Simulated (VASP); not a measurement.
# Si2Sn with optPBE-vdW: from relaxation to properties, part 2 of 3

Aim: relax Si2Sn, then compute properties on the relaxed cell. The cell is invented: it takes the structure of a Materials Project entry for CaSi2 (space group 166 there), with some of its atoms replaced by other elements, volume scaled by an estimate. It may not be a known or stable phase. The atoms of the start are displaced at random from the sites of a R-3m cell.

VASP 6.6.1; optPBE-vdW; plane waves and PAW (Sn_d, Si); invented cell.

Still holding for the runs below: The k-mesh is coarse for a metal.

So far. Step 2 (Rough relaxation of the start cell): It ends with a largest force of 0.031 eV/Å and a pressure of 0.04 GPa.

## 3. Relaxing cell and atoms (optPBE-vdW)

Properties are meant for the cell that this level of theory prefers, so cell and atoms are relaxed first (ISIF = 3) until forces and stress are small; EDIFFG sets the threshold.

INCAR reads:

```
SYSTEM = Si2Sn
PREC = Accurate
ENCUT = 400
EDIFF = 1E-06
NELM = 100
ISMEAR = -1
SIGMA = 0.05
LREAL = .FALSE.
ALGO = Normal
GGA = OR
AGGAC = 0
LUSE_VDW = .TRUE.
LASPH = .TRUE.
NBANDS = 17
LORBIT = 11
LWAVE = .FALSE.
LCHARG = .FALSE.
IBRION = 2
NSW = 60
ISIF = 3
EDIFFG = -0.01
```

POSCAR reads:

```
Si2Sn
1.0
    3.2787086000     -1.8955820800      0.0000000000
    3.2787086000      1.8955820800      0.0000000000
   -2.1984174300      0.0000000000      5.4445594800
Sn Si
1 2
Direct
    0.0033770670      0.0033770670      0.0001669440
    0.8021928490      0.8021928490      0.4070103140
    0.1982016920      0.1982016920      0.5939207410
```

KPOINTS reads:

```
Automatic mesh
0
Gamma
6 6 4
0 0 0
```

The projector-augmented-wave data sets are Sn_d and Si (PBE family, release 64).

The cell reached was symmetrised within 0.01 Å before this step, which raises the operations from 1 to 2, which the run then keeps.

Launch:

```sh
> mpirun -np 1 vasp_std
```

The log of the run:

```text
[banner, memory and clock lines left out]
running    1 mpi-ranks, on    1 nodes
 distrk:  each k-point on    1 cores,    1 groups
 distr:  one band on    1 cores,    1 groups

 POSCAR found type information on POSCAR SnSi
 POSCAR found :  2 types and       3 ions
 [... a notice as in an earlier step ...]

 [... a notice as in an earlier step ...]

 LDA part: xc-table for (Slater+PW92), standard interpolation
 POSCAR, INCAR and KPOINTS ok, starting setup
 FFT: planning ... GRIDC
 FFT: planning ... GRID_SOFT
 FFT: planning ... GRID
 WAVECAR not read
 entering main loop
       N       E                     dE             d eps       ncg     rms          rms(c)
DAV:   1     0.116878287803E+03    0.11688E+03   -0.90083E+03  1647   0.123E+03
DAV:   2     0.134247436926E+01   -0.11554E+03   -0.11285E+03  1736   0.301E+02
DAV:   3    -0.771034326277E+01   -0.90528E+01   -0.89343E+01  2156   0.816E+01
DAV:   4    -0.792285408630E+01   -0.21251E+00   -0.21235E+00  1787   0.131E+01
DAV:   5    -0.793089529371E+01   -0.80412E-02   -0.80408E-02  2405   0.241E+00    0.396E+00
DAV:   6    -0.764589943368E+01    0.28500E+00   -0.75969E-01  1922   0.480E+00    0.223E+00
DAV:   7    -0.763207688158E+01    0.13823E-01   -0.26412E-01  2036   0.214E+00    0.857E-01
DAV:   8    -0.763552762673E+01   -0.34507E-02   -0.59981E-02  1950   0.158E+00    0.225E-01
DAV:   9    -0.763483942041E+01    0.68821E-03   -0.12779E-02  2150   0.740E-01    0.813E-02
DAV:  10    -0.763470038092E+01    0.13904E-03   -0.21246E-03  1979   0.264E-01    0.293E-02
DAV:  11    -0.763473710965E+01   -0.36729E-04   -0.23533E-04  1896   0.941E-02    0.269E-02
DAV:  12    -0.763472773756E+01    0.93721E-05   -0.21096E-05  1915   0.212E-02    0.164E-02
DAV:  13    -0.763472602772E+01    0.17098E-05   -0.10569E-05  2084   0.195E-02    0.634E-03
DAV:  14    -0.763472607041E+01   -0.42688E-07   -0.12869E-06  1290   0.694E-03
   1 F= -.76347261E+01 E0= -.76300659E+01  d E =-.763473E+01
 curvature:   0.00 expect dE= 0.000E+00 dE for cont linesearch  0.000E+00
 trial: gam= 0.00000 g(F)=  0.531E-03 g(S)=  0.255E-01 ort = 0.000E+00 (trialstep = 0.100E+01)
 search vector abs. value=  0.260E-01
 bond charge predicted
       N       E                     dE             d eps       ncg     rms          rms(c)
DAV:   1    -0.770774263699E+01   -0.73017E-01   -0.17453E+00  1975   0.116E+01    0.124E+00
DAV:   2    -0.767031302732E+01    0.37430E-01   -0.72595E-02  2033   0.294E+00    0.735E-01
DAV:   3    -0.765210927707E+01    0.18204E-01   -0.41822E-02  2160   0.244E+00    0.110E-01
DAV:   4    -0.765184955993E+01    0.25972E-03   -0.36558E-03  1950   0.758E-01    0.512E-02
DAV:   5    -0.765180610826E+01    0.43452E-04   -0.14412E-04  2396   0.186E-01    0.167E-02
DAV:   6    -0.765180582773E+01    0.28053E-06   -0.22388E-05  1825   0.384E-02    0.652E-03
DAV:   7    -0.765180608446E+01   -0.25673E-06   -0.15332E-06  1162   0.121E-02
   2 F= -.76518061E+01 E0= -.76476100E+01  d E =-.170800E-01
[... from here on, the cycles between the ionic steps are left out ...]
   3 F= -.76532546E+01 E0= -.76492889E+01  d E =-.185286E-01
   4 F= -.76613266E+01 E0= -.76581146E+01  d E =-.807198E-02
   5 F= -.76642877E+01 E0= -.76609654E+01  d E =-.110331E-01
   6 F= -.76644552E+01 E0= -.76610010E+01  d E =-.112005E-01
   7 F= -.76658576E+01 E0= -.76628660E+01  d E =-.140247E-02
   8 F= -.76659169E+01 E0= -.76628528E+01  d E =-.146177E-02
   9 F= -.76661458E+01 E0= -.76632812E+01  d E =-.228877E-03
  10 F= -.76661539E+01 E0= -.76633360E+01  d E =-.237018E-03
 curvature:  -0.87 expect dE=-0.896E-04 dE for cont linesearch -0.663E-08
 trial: gam= 0.32104 g(F)=  0.136E-04 g(S)=  0.898E-04 ort = 0.162E-05 (trialstep = 0.133E+01)
 search vector abs. value=  0.140E-03
 bond charge predicted
       N       E                     dE             d eps       ncg     rms          rms(c)
DAV:   1    -0.766683498437E+01   -0.68028E-03   -0.18825E-02  2026   0.140E+00    0.131E-01
DAV:   2    -0.766638654867E+01    0.44844E-03   -0.10261E-03  2072   0.412E-01    0.702E-02
DAV:   3    -0.766621743333E+01    0.16912E-03   -0.46037E-04  2105   0.298E-01    0.140E-02
DAV:   4    -0.766621777056E+01   -0.33723E-06   -0.53318E-05  1944   0.709E-02    0.641E-03
DAV:   5    -0.766621786994E+01   -0.99376E-07   -0.20967E-06  1156   0.158E-02
  11 F= -.76662179E+01 E0= -.76634810E+01  d E =-.639258E-04
 trial-energy change:   -0.000064  1 .order   -0.000069   -0.000138   -0.000001
 step:   1.3362(harm=  1.3337)  dis= 0.00067  next Energy=    -7.666218 (dE=-0.639E-04)
 reached required accuracy - stopping structural energy minimisation
```

The job ended after 9.1 min (1 MPI rank of AMD EPYC 7R43, shared host; peak memory 0.37 GiB).

Parts of OUTCAR (step 3):

```text
  LATTYP: Found a base centered monoclinic cell.
 ALAT       =     6.5574172000
 B/A-ratio  =     0.5781489944
 C/A-ratio  =     0.8954210567
 COS(beta)  =    -0.3744122419

 Subroutine GETGRP returns: Found  2 space group operations
 (whereof  2 operations were pure point group operations)

The static configuration has the point symmetry C_1h.

 Found     47 irreducible k-points:

   k-points           NKPTS =     47   k-points in BZ     NKDIM =     47   number of bands    NBANDS=     17

   dimension x,y,z NGX =    28 NGY =   28 NGZ =   40
   dimension x,y,z NGXF=    56 NGYF=   56 NGZF=   80

   ENCUT  =  400.0 eV  29.40 Ry    5.42 a.u.   6.18  6.18  9.58*2*pi/ulx,y,z

   NELECT =      22.0000    total number of electrons

 E-fermi :   6.8952

 k-point     1 :       0.0000    0.0000    0.0000
  band No.  band energies     occupation
    ...
      6      -5.0109      2.00000
      7      -0.3742      2.00000
      8       1.0476      2.00000
      9       6.3806      1.99993
     10       6.4607      1.99966
     11       8.7962      0.00000
     12       9.9095      0.00000
     13      10.0744      0.00000
     14      10.3167      0.00000
     15      10.5110      0.00000
    ...

 k-point     2 :       0.1667    0.0000    0.0000
  band No.  band energies     occupation
    ...
      6      -4.6433      2.00000
      7      -0.1418      2.00000
      8       1.5111      2.00000
      9       4.1770      2.00000
     10       5.8102      2.00000
     11       7.7593      0.00000
     12       8.9143      0.00000
     13       9.5201      0.00000
     14      10.9292      0.00000
     15      11.3890      0.00000
    ...

Total vdW correction in eV:      3.4795403

  Total       -0.0116251      0.0053779      0.0073413      0.0000000      0.0000000     -0.0014119
  in kB       -0.2760891      0.1277221      0.1743502      0.0000000      0.0000000     -0.0335311
  external PRESSURE =       0.0086611 kB  Pullay stress =       0.0000000 kB

  energy-cutoff  :      400.00
  volume of cell :       67.46
      direct lattice vectors                 reciprocal lattice vectors
     3.270270357 -1.865031842  0.089852681     0.151343237 -0.268091937  0.056388960
     3.270270357  1.865031842  0.089852681     0.151343237  0.268091937  0.056388960
    -2.039706659  0.000000000  5.474401514    -0.004968067  0.000000000  0.180817318

 POSITION                                       TOTAL-FORCE (eV/Angst)
 -----------------------------------------------------------------------------------
      0.02055      0.00000      0.00504        -0.001791      0.000000      0.003587
      4.44361      0.00000      2.38897         0.000732      0.000000     -0.008977
      0.05911      0.00000      3.26679         0.001059      0.000000      0.005390
 -----------------------------------------------------------------------------------
    total drift:                                0.001095     -0.000000     -0.002104

  FREE ENERGIE OF THE ION-ELECTRON SYSTEM (eV)
  ---------------------------------------------------
  free  energy   TOTEN  =        -7.6662178699 eV

  energy  without entropy=       -7.6607441766  energy(sigma->0) =       -7.66348102

Total vdW correction in eV:      3.4795592

 total charge
# of ion       s       p       d       tot
------------------------------------------
    1        1.325   0.797   9.978  12.100
    2        0.796   0.843   0.000   1.639
    3        0.796   0.843   0.000   1.639
--------------------------------------------------
tot          2.917   2.482   9.978  15.377

[... 1 part as in an earlier step ...]

[... 7 further parts left out ...]
```

The run keeps the 2 symmetry operations of its start, so it cannot find a distortion of lower symmetry.

Step by step:

| step | energy less that of the first step (eV) | largest force (eV/Å) | pressure (GPa) | volume (Å³) |
| --- | --- | --- | --- | --- |
| 1 | 0.0000 | 0.0774 | -0.51 | 67.68 |
| 2 | -0.0171 | 0.1536 | 0.21 | 66.96 |
| 3 | -0.0185 | 0.1945 | 0.51 | 66.69 |
| 4 | -0.0266 | 0.1407 | 0.13 | 67.15 |
| 5 | -0.0296 | 0.0967 | -0.14 | 67.55 |
| 6 | -0.0297 | 0.0890 | -0.19 | 67.65 |
| 7 | -0.0311 | 0.0402 | 0.13 | 67.37 |
| 8 | -0.0312 | 0.0220 | 0.08 | 67.42 |
| 9 | -0.0314 | 0.0145 | -0.04 | 67.53 |
| 10 | -0.0314 | 0.0136 | -0.08 | 67.56 |
| 11 | -0.0315 | 0.0090 | 0.00 | 67.46 |

| cell as run | before | after | change |
| --- | --- | --- | --- |
| a (Å) | 3.787 | 3.766 | -0.6 % |
| b (Å) | 3.787 | 3.766 | -0.6 % |
| c (Å) | 5.872 | 5.842 | -0.5 % |
| α (°) | 108.91 | 106.31 | -2.4 % |
| β (°) | 108.91 | 106.31 | -2.4 % |
| γ (°) | 60.07 | 59.37 | -1.2 % |
| volume (Å³/atom) | 22.56 | 22.49 | -0.3 % |

The atoms that moved most (Å, as changes of fractional coordinates times the final cell):

| atom | dx | dy | dz | length |
| --- | --- | --- | --- | --- |
| Si3 | -0.026 | 0.000 | -0.020 | 0.033 |
| Si2 | 0.027 | 0.000 | 0.017 | 0.032 |

The relaxed structure:

```xyz
3
Lattice="3.2703 -1.8650 0.0899 3.2703 1.8650 0.0899 -2.0397 0.0000 5.4744" Properties=species:S:1:pos:R:3 pbc="T T T"
Sn    0.0205    0.0000    0.0050
Si    4.4436    0.0000    2.3890
Si    0.0591    0.0000    3.2668
```

Numbers from this step:

```
irreducible k-points            : 47
symmetry operations             : 2
free energy (TOTEN)             : -7.666 eV
energy at zero smearing         : -7.663 eV
Fermi energy                    : 6.895 eV
pressure                        : 8.66e-4 GPa
SCF cycles over all ionic steps : 71
```

It ends with a largest force of 0.009 eV/Å and a pressure of 0.00 GPa.

## 4. Density, ELF and potential (optPBE-vdW)

The relaxed cell gets a fresh self-consistent run, on a basis set for its own volume, to fix the density and to check the remaining stress.

Edit INCAR of step 3 so:

```diff
@@ -16,6 +16,5 @@
 LWAVE = .FALSE.
-LCHARG = .FALSE.
-IBRION = 2
-NSW = 60
-ISIF = 3
-EDIFFG = -0.01
+LCHARG = .TRUE.
+ISIF = 2
+LELF = .TRUE.
+LVHAR = .TRUE.
```

POSCAR reads:

```
Si2Sn
1.0
    3.2702703568     -1.8650318422      0.0898526810
    3.2702703568      1.8650318422      0.0898526810
   -2.0397066587      0.0000000000      5.4744015141
Sn Si
1 2
Direct
    0.0033938414      0.0033938414      0.0008084222
    0.8072211719      0.8072211719      0.4098907478
    0.1931565948      0.1931565948      0.5903988289
```

KPOINTS is that of step 3.

Launch:

```sh
> mpirun -np 1 vasp_std
```

The log of the run:

```text
[... set-up lines as in an earlier step ...]
 entering main loop
       N       E                     dE             d eps       ncg     rms          rms(c)
DAV:   1     0.118285479478E+03    0.11829E+03   -0.90701E+03  1624   0.124E+03
DAV:   2     0.130057579978E+01   -0.11698E+03   -0.11410E+03  1735   0.306E+02
DAV:   3    -0.777604323510E+01   -0.90766E+01   -0.89841E+01  2082   0.809E+01
DAV:   4    -0.800268237562E+01   -0.22664E+00   -0.22573E+00  1931   0.133E+01
DAV:   5    -0.801060093615E+01   -0.79186E-02   -0.79178E-02  2325   0.229E+00    0.412E+00
DAV:   6    -0.767914747157E+01    0.33145E+00   -0.91308E-01  1967   0.504E+00    0.231E+00
DAV:   7    -0.766308780783E+01    0.16060E-01   -0.27830E-01  1976   0.217E+00    0.925E-01
DAV:   8    -0.766658266881E+01   -0.34949E-02   -0.52515E-02  1916   0.145E+00    0.230E-01
DAV:   9    -0.766647991415E+01    0.10275E-03   -0.64727E-03  2109   0.527E-01    0.782E-02
DAV:  10    -0.766644318289E+01    0.36731E-04   -0.95335E-04  1868   0.165E-01    0.294E-02
DAV:  11    -0.766647789117E+01   -0.34708E-04   -0.17786E-04  2096   0.898E-02    0.215E-02
DAV:  12    -0.766646891891E+01    0.89723E-05   -0.38407E-05  1785   0.312E-02    0.974E-03
DAV:  13    -0.766646846957E+01    0.44934E-06   -0.57404E-06  2125   0.181E-02
   1 F= -.76664685E+01 E0= -.76637313E+01  d E =-.547440E-02
```

The job ended after 93 s (1 MPI rank; peak memory 0.36 GiB).

OUTCAR, selected parts (step 4):

```text
  LATTYP: Found a base centered monoclinic cell.
 ALAT       =     6.5430090053
 B/A-ratio  =     0.5700838378
 C/A-ratio  =     0.8928680591
 COS(beta)  =    -0.3232740947

The static configuration has the point symmetry C_1h.

 Found     47 irreducible k-points:

   ENCUT  =  400.0 eV  29.40 Ry    5.42 a.u.   6.14  6.14  9.53*2*pi/ulx,y,z

   NELECT =      22.0000    total number of electrons

 E-fermi :   6.8951

 k-point     1 :       0.0000    0.0000    0.0000
  band No.  band energies     occupation
    ...
      6      -5.0109      2.00000
      7      -0.3743      2.00000
      8       1.0476      2.00000
      9       6.3806      1.99993
     10       6.4607      1.99966
     11       8.7961      0.00000
     12       9.9094      0.00000
     13      10.0746      0.00000
     14      10.3169      0.00000
     15      10.5110      0.00000
    ...

 k-point     2 :       0.1667   -0.0000    0.0000
  band No.  band energies     occupation
    ...
      6      -4.6433      2.00000
      7      -0.1418      2.00000
      8       1.5111      2.00000
      9       4.1770      2.00000
     10       5.8102      2.00000
     11       7.7592      0.00000
     12       8.9143      0.00000
     13       9.5201      0.00000
     14      10.9292      0.00000
     15      11.3891      0.00000
    ...

Total vdW correction in eV:      3.4795341

  Total       -0.0159811     -0.0016566      0.0096042      0.0000000      0.0000000      0.0085337
  in kB       -0.3795387     -0.0393419      0.2280924      0.0000000      0.0000000      0.2026685
  external PRESSURE =      -0.0635961 kB  Pullay stress =       0.0000000 kB

 POSITION                                       TOTAL-FORCE (eV/Angst)
 -----------------------------------------------------------------------------------
      0.02055      0.00000      0.00504        -0.002279      0.000000      0.005184
      4.44361      0.00000      2.38897         0.000789      0.000000     -0.009710
      0.05911      0.00000      3.26679         0.001489      0.000000      0.004526
 -----------------------------------------------------------------------------------
    total drift:                                0.000359      0.000000      0.000277

  FREE ENERGIE OF THE ION-ELECTRON SYSTEM (eV)
  ---------------------------------------------------
  free  energy   TOTEN  =        -7.6664684696 eV

  energy  without entropy=       -7.6609940690  energy(sigma->0) =       -7.66373127

Total vdW correction in eV:      3.4795431

[... 5 parts as in an earlier step ...]

[... 7 further parts left out ...]
```

Numbers from this step:

```yaml
scf_cycles: 13
energy_at_zero_smearing: -7.664 eV
pressure: -0.006360 GPa
```

Valence electrons inside each PAW sphere by angular momentum. Sphere charges, by row:

| atom | s (e) | p (e) | d (e) | tot (e) |
| --- | --- | --- | --- | --- |
| Sn1 | 1.325 | 0.797 | 9.978 | 12.1 |
| Si2 | 0.796 | 0.843 | 0 | 1.639 |
| Si3 | 0.796 | 0.843 | 0 | 1.639 |

Electrostatic potential energy in the ac plane at fractional y = 0.003, with atoms of Sn within 0.2 Å of it. With pseudopotentials it is smooth inside the atoms' cores, unlike the true potential.

Ten even steps from '0' (-87 eV) to '9' (2 eV), each cell a mean:
```
00379999998400
12589999998520
56899999999754
89999999999988
99999999999999
99999999999999
99988889999999
99865689999999
98754589999999
98755789988889
98877899876689
99989999754689
99999999765789
99999999877899
99999999999999
99999999999999
88899999999999
65689999999987
11368999999863
00158999999630
00158999998410
```
Columns run along a (3.8 Å; values clipped at the 3rd and 97th percentile), rows up along c (5.8 Å). Atoms in or near the plane, at fractional coordinates: Sn at (0.00, 0.00).

Valence density in the ac plane at fractional y = 0.003, with atoms of Sn within 0.2 Å of it. It is the smooth field of the valence electrons, not physical close to the nuclei.

Ten steps, logarithmic in the rise over the least value, from '_' (0 e/Å³) to '@' (12 e/Å³), each cell a mean:
```
@@%%**==::________..--**%%@@
%%##++::..________..::++##%%
++==::....________..::--++++
::::......________....::::--
............................
........::::........______..
....::::::::::::......____..
::::::::::::::::::..........
::----::::::----::::::::::::
------::::--------::::::::--
----::::::----------::::----
::::::::::::------::::::----
::........::::::::::::::::::
............::::::::::::::::
..________......::::::......
............................
::::::::....________......::
==++==--::..__________..::--
####**==::..________..::==**
@@@@##++--..________::==**%%
@@@@%%++::..______..::++%%@@
```
Columns run along a (3.8 Å), rows up along c (5.8 Å). Atoms in or near the plane, at fractional coordinates: Sn at (0.00, 0.00).

ELF in the ac plane at fractional y = 0.003, with atoms of Sn within 0.2 Å of it. It is the smooth field of the valence electrons, not physical close to the nuclei.

Ten even steps from '0' (0.13) to '9' (0.92), each cell a mean:
```
00233200123300
02332201223310
33332211223333
32333333222233
22456655321111
24677776531001
46777777642112
78865688864235
99854799975467
99855899986689
99756899975689
98656899864699
75335788755788
42113578766777
21011357777764
11111245666542
22222233444322
33332222222233
11233211122332
00133210123320
30133210123310
```
Columns run along a (3.8 Å), rows up along c (5.8 Å). Atoms in or near the plane, at fractional coordinates: Sn at (0.00, 0.00).

In this run the pressure is -0.01 GPa, small enough to go on; single stress components reach 0.04 GPa.

(Part 2 of 3 ends here.)

[Lines on the potential files, build, host, timing and source positions are cut from VASP's logs without a mark.]

[Logs are printed without paths, hosts, clocks, repeated set-up lines and the standing remarks that a program may print on its own settings, such as how far it seeks lower states.]

[Hosts, paths, dates, database ids (printed as entryN), source tags and the programs' standing remarks are cut or masked in the printed files.]

[A measured line is paired with the nearest computed mode of its activity, which favours agreement.]

[In band tables of VASP the shares of atoms and orbitals are scaled to a sum of 1 inside the atoms' spheres.]
